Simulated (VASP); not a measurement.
## MnRuN2: relaxation of cell and atoms with PBE

MnRuN2:

```
Mn Ru N
1.0
     1.52025    0.87772    5.50306
    -1.52025    0.87772    5.50306
     0.00000   -1.75544    5.50306
Mn Ru N
1 1 2
Cartesian
  0.0000 0.0000 8.2546
  0.0000 0.0000 0.0000
  0.0000 0.0000 3.8714
  0.0000 0.0000 12.6378
```

The cell was built by a generator and needn't be a form met in nature.

* Program: VASP 6.6.1
* Task: relaxation of cell and atoms
* Functional: PBE
* Potentials or basis: VASP PAW PBE potentials, release 64 (Mn_pv, Ru_pv, N)
* Cutoff: 520 eV
* k mesh: 6 × 6 × 6
* Occupations: gaussian, width 0.15 eV
* Spin: collinear spin, ferromagnetic start
* Starting moments: [4.0, 1.0, 0.0, 0.0] μB
* Further INCAR settings: PREC = Normal; ALGO = Fast; EDIFF = 0.0001; IBRION = 2; EDIFFG = -0.08; NSW = 24; ISIF = 3

```json
{
  "Relaxed volume": "8.87 Å³/atom",
  "Relaxed cell": "a = 5.663 Å, b = 5.663 Å, c = 5.663 Å, α = 28.05°, β = 28.05°, γ = 28.05°",
  "Space group after relaxing (to 0.05 Å)": "R-3m (No. 166)",
  "Energy gained by relaxing": "114.6 meV/atom",
  "Ionic steps": "18",
  "Pressure after relaxing": "0.0 GPa",
  "Largest force after relaxing": "0.079 eV/Å",
  "Band gap on the k mesh": "none (metal or under the smearing width)",
  "Net moment": "0.01 μB per cell",
  "Valence electrons inside the program's atomic spheres": "Mn 11.87; Ru 12.62; N 3.67"
}
```

Forces on the atoms (eV/Å):
```
Mn   0.000  0.000  0.000
Ru   0.000  0.000  0.000
N    0.000  0.000 -0.079
N    0.000  0.000  0.079
```

Stress tensor (GPa, compression positive):
```
-0.10  0.00  0.00
 0.00 -0.10  0.00
 0.00  0.00  0.34
```

Step by step:
```tsv
step	energy change (eV)	largest force (eV/Å)	pressure (GPa)	volume (Å³)
1	0.0000	1.1834	-28.14	44.06
2	0.0972	1.5173	37.17	32.83
3	0.0152	1.2906	-17.06	38.77
4	-0.1805	1.4501	-2.88	36.36
5	-0.1876	1.4841	3.11	35.67
6	-0.3284	0.2877	4.53	35.34
7	-0.3349	0.0351	5.40	35.26
8	-0.3624	0.1497	-8.19	36.71
9	-0.3729	0.1083	-5.14	36.28
10	-0.4197	0.1599	-4.49	36.28
11	-0.4225	0.1597	-5.19	36.27
12	-0.4277	0.1505	-4.87	36.27
13	-0.4370	0.0967	-6.28	36.25
14	-0.4337	0.1171	-7.71	36.20
15	-0.4407	0.1000	-6.52	36.24
16	-0.4518	0.0678	3.65	34.95
17	-0.4593	0.0802	0.52	35.43
18	-0.4584	0.0793	0.05	35.47
```

Final structure:
```cif
data_structure
_symmetry_space_group_name_H-M 'P 1'
_symmetry_Int_Tables_number 1
_cell_length_a 5.6626
_cell_length_b 5.6626
_cell_length_c 5.6626
_cell_angle_alpha 28.054
_cell_angle_beta 28.054
_cell_angle_gamma 28.054
_cell_volume 35.47
loop_
_atom_site_label
_atom_site_type_symbol
_atom_site_fract_x
_atom_site_fract_y
_atom_site_fract_z
_atom_site_occupancy
Mn1 Mn 0.50000 0.50000 0.50000 1
Ru1 Ru 0.00000 0.00000 0.00000 1
N1 N 0.24413 0.24413 0.24413 1
N2 N 0.75587 0.75587 0.75587 1
```

Levels at points of the mesh, in eV from the Fermi level:
Spin up:
```
           k point  band 17  band 18  band 19  band 20  band 21  band 22
(0.00, 0.00, 0.00)    -1.29    -1.22    -1.22    -0.67    -0.67    -0.38
(0.50, 0.00, 0.00)     0.29     0.63     0.81     1.05     1.94     2.19
(0.50, 0.50, 0.00)    -0.78    -0.11     0.28     0.67     1.23     1.64
(0.50, 0.50, 0.50)    -1.74    -0.86    -0.86    -0.66     1.74     1.74
```
Spin down:
| k point | band 15 | band 16 | band 17 | band 18 | band 19 | band 20 | band 21 | band 22 | band 23 | band 24 |
| --- | --- | --- | --- | --- | --- | --- | --- | --- | --- | --- |
| (0.00, 0.00, 0.00) | -2.47 | -1.28 | -1.28 | -1.22 | -1.22 | -0.67 | -0.67 | -0.37 | 3.75 | 3.75 |
| (0.50, 0.00, 0.00) | -3.66 | -1.85 | 0.29 | 0.63 | 0.82 | 1.05 | 1.94 | 2.19 | 2.61 | 2.64 |
| (0.50, 0.50, 0.00) | -2.64 | -1.47 | -0.78 | -0.10 | 0.28 | 0.67 | 1.23 | 1.64 | 4.18 | 4.87 |
| (0.50, 0.50, 0.50) | -2.03 | -1.74 | -1.74 | -0.86 | -0.86 | -0.65 | 1.74 | 1.74 | 2.10 | 2.10 |

Wall time 13 min on 1 thread of Intel(R) Xeon(R) Platinum 8259CL CPU @ 2.50GHz (Skylake/Cascade Lake), on a shared host, peak memory 0.27 GiB.

Caveat: the k mesh is coarse (spacing up to 0.40 Å⁻¹), so the values aren't converged; the starting moments collapsed, and a magnetic state may lie lower; the volume moved by over 15 % at a fixed basis, so the end points are rough; the relaxation stopped at a loose force limit of 0.08 eV/Å, so its end isn't a converged minimum. With open d or f shells a metallic result of PBE can be an artefact of self-interaction; +U or a hybrid may open a gap.
